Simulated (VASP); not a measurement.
# A VASP 6.6.1 single-point calculation on Mg2Ge

INCAR

```
IBRION = -1
ALGO = Normal
LCHARG = .FALSE.
PREC = Accurate
LASPH = .TRUE.
SIGMA = 0.02
NSW = 0
NELM = 88
LWAVE = .FALSE.
LREAL = .FALSE.
ENCUT = 520
EDIFF = 1E-7
NBANDS = 16
METAGGA = R2SCAN
ISIF = 2
ISMEAR = -1
```

KPOINTS

```
KPOINTS created by Atomic Simulation Environment
0
Gamma
4 4 4
0 0 0
```

POSCAR

```
Ge Mg
 1.0000000000000000
     0.0000000000000000    5.7655599999999998    5.7655599999999998
     5.7655599999999998    0.0000000000000000    5.7655599999999998
     5.7655599999999998    5.7655599999999998    0.0000000000000000
 Ge  Mg
   1   2
Cartesian
  0.0000000000000000  0.0000000000000000  0.0000000000000000
  2.8827800000000003  2.8827800000000003  2.8827799999999995
  8.6483400000000010  8.6483400000000010  8.6483399999999975
```

The recommended PBE PAW datasets give the neutral cell 18 valence electrons.

Command

```
mpirun -np 1 vasp_std
```

OSZICAR

```
N       E                     dE             d eps       ncg     rms          rms(c)
DAV:   1     0.347130053357E+02    0.34713E+02   -0.71053E+03   312   0.836E+02
DAV:   2    -0.120707437156E+02   -0.46784E+02   -0.46252E+02   280   0.159E+02
DAV:   3    -0.164948826978E+02   -0.44241E+01   -0.42436E+01   360   0.512E+01
DAV:   4    -0.166892299761E+02   -0.19435E+00   -0.18823E+00   272   0.140E+01
DAV:   5    -0.167025944825E+02   -0.13365E-01   -0.13364E-01   408   0.296E+00    0.177E+00
DAV:   6    -0.145950284119E+02    0.21076E+01   -0.12397E+00   256   0.656E+00    0.779E-01
DAV:   7    -0.145272307999E+02    0.67798E-01   -0.18279E-01   256   0.221E+00    0.416E-01
DAV:   8    -0.145272325733E+02   -0.17734E-05   -0.36201E-02   264   0.726E-01    0.116E-01
DAV:   9    -0.145278677511E+02   -0.63518E-03   -0.59980E-03   272   0.404E-01    0.903E-02
DAV:  10    -0.145275024391E+02    0.36531E-03   -0.23161E-03   280   0.203E-01    0.194E-02
DAV:  11    -0.145278192159E+02   -0.31678E-03   -0.95615E-04   256   0.181E-01    0.169E-02
DAV:  12    -0.145278244332E+02   -0.52173E-05   -0.28571E-05   304   0.341E-02    0.122E-02
DAV:  13    -0.145278151191E+02    0.93141E-05   -0.37042E-05   256   0.205E-02    0.121E-03
DAV:  14    -0.145278182725E+02   -0.31534E-05   -0.71745E-06   264   0.146E-02    0.263E-03
DAV:  15    -0.145278177394E+02    0.53316E-06   -0.48309E-06   288   0.665E-03    0.200E-03
DAV:  16    -0.145278175607E+02    0.17866E-06   -0.87168E-07   256   0.407E-03    0.785E-04
DAV:  17    -0.145278175821E+02   -0.21420E-07   -0.10672E-07   248   0.142E-03
   1 F= -.14527818E+02 E0= -.14515742E+02  d E =-.241506E-01
```

It converged. Results: gap between bands v and c on the k mesh -0.14 eV (bands overlap: a metal); least direct gap on the k mesh 0.00 eV; pressure -0.9 GPa. Band v is the last that the valence electrons fill when counted band by band, and c is the next.

Question: What is wrong with this input?

Answer: Cell typed in bohr. On sound settings r²SCAN gives a gap of 0.32 eV on its mesh and a pressure of 8.9 GPa for the intended cell.

Cost: the VASP run behind this (3 atoms in its input) took 2.3 min of wall time on one MPI rank of Intel Xeon 6975P-C. The host was shared with other jobs, which can slow a run.
